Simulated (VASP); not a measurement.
The system is CrAs2.

```xyz
6
Lattice="3.7089 0.0000 0.0000 0.0000 3.7089 0.0000 0.0000 0.0000 7.5963" Properties=species:S:1:pos:R:3 pbc="T T T"
As    0.0000    1.8544    2.5068
As    1.8544    0.0000    5.0895
As    0.0000    0.0000    0.0000
As    1.8544    1.8544    0.0000
Cr    0.0000    1.8544    5.5833
Cr    1.8544    0.0000    2.0130
```

The cell was built by a generator and needn't be a form met in nature.

Base run:

| Item | Value |
| --- | --- |
| Program | VASP 6.6.1 |
| Functional | RPBE |
| Potentials or basis | VASP PAW PBE potentials, release 64 (As, Cr_pv) |
| Cutoff | 520 eV |
| k mesh | 5 × 5 × 3 |
| Occupations | methfessel-paxton, width 0.0653 eV |
| Spin | no spin polarisation |

Its results: band gap on the k mesh none (metal or under the smearing width); pressure -2.9 GPa; largest force 1.727 eV/Å.

Question: The run is repeated on the same cell with these changes: functional from RPBE to r2SCAN; further incar settings from ALGO = Normal; EDIFF = 1e-06; NBANDS = 31 to ALGO = Normal; EDIFF = 1e-07; NBANDS = 31. What comes out?

Answer: Band gap on the k mesh none (metal or under the smearing width); pressure -7.7 GPa; largest force 1.773 eV/Å.

Caveats: the PAW data sets were made with another functional, which shifts forces and pressure a little.

Not every run made on this cell is shown here.

Wall times with 6 atoms in the input: RPBE single point, 54 s; r2SCAN single point, 7.3 min. They ran on one MPI rank of Intel Xeon Platinum 8259CL (Skylake/Cascade Lake). Launch command: `mpirun -np 1 vasp_std > vasp.out`. Each time covers all that its run computed. The hosts were shared with other jobs.
